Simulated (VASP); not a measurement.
A convergence study with VASP on CsBr (CsCl type): one setting is varied, all else stays as given below, so the limit is that of these other settings. The cell's lengths are 1 % over those of the tabulated start and one atom is moved, so it is off equilibrium.

```
CsBr
1.0
    4.33290     0.00000     0.00000
    0.00000     4.33290     0.00000
    0.00000     0.00000     4.33290
Cs Br
1 1
Direct
  0.00000   0.00000   0.00000
  0.51399   0.50000   0.50000
```

Computed with PBE GGA, VASP's PBE PAW potentials (set 64) (plane waves; VASP). The tightest run used: 1000 eV cut-off, 7×7×7 Γ-centred mesh, Gaussian smearing of 0.050 eV, potentials Cs_sv Br.

Unless said otherwise, spin-orbit coupling is left out, though it shifts the bands of the heavy elements here. Gaps are read on the run's mesh, which can miss a band edge.

### Question
The settings run are ENCUT = 150; ENCUT = 200; ENCUT = 250; ENCUT = 300; ENCUT = 350; ENCUT = 400; ENCUT = 450; ENCUT = 500; ENCUT = 550; ENCUT = 600; ENCUT = 650; ENCUT = 700; ENCUT = 750; ENCUT = 800; ENCUT = 850; ENCUT = 1000. From which on does the energy per atom stay within 0.001 eV/atom of the tightest run?

### Answer
From ENCUT = 250 on: it is off by 0.0002 there and by no more than 0.001 in any finer run, while ENCUT = 200 is off by 0.0045.
```csv
setting,E (eV/atom),pressure (GPa),largest force (eV/Å),gap on the mesh (eV),plane waves,difference judged (eV/atom)
ENCUT = 150,-3.0031,-6.10,0.040,4.361,348,0.0052
ENCUT = 200,-3.0038,-0.52,0.046,4.388,528,0.0045
ENCUT = 250,-3.0085,0.46,0.045,4.399,742,0.0002
ENCUT = 300,-3.0086,0.55,0.045,4.399,970,0.0003
ENCUT = 350,-3.0082,0.55,0.045,4.399,1231,0.0001
ENCUT = 400,-3.0082,0.56,0.045,4.401,1489,0.0000
ENCUT = 450,-3.0084,0.57,0.045,4.401,1791,0.0001
ENCUT = 500,-3.0084,0.58,0.045,4.401,2103,0.0001
ENCUT = 550,-3.0084,0.59,0.045,4.401,2409,0.0001
ENCUT = 600,-3.0084,0.59,0.045,4.401,2729,0.0001
ENCUT = 650,-3.0084,0.59,0.045,4.401,3078,0.0001
ENCUT = 700,-3.0084,0.59,0.045,4.401,3455,0.0001
ENCUT = 750,-3.0084,0.59,0.045,4.401,3823,0.0001
ENCUT = 800,-3.0084,0.59,0.045,4.401,4198,0.0001
ENCUT = 850,-3.0083,0.59,0.045,4.401,4625,0.0001
ENCUT = 1000,-3.0083,0.59,0.045,4.401,5856,0.0000
```

Left out are rungs that failed or repeat a setting and relaxations that didn't move; long series are thinned to 24 rows.

The compound is CsBr in the CsCl type structure. The cell was not relaxed at this level, it is distorted from the ideal structure.
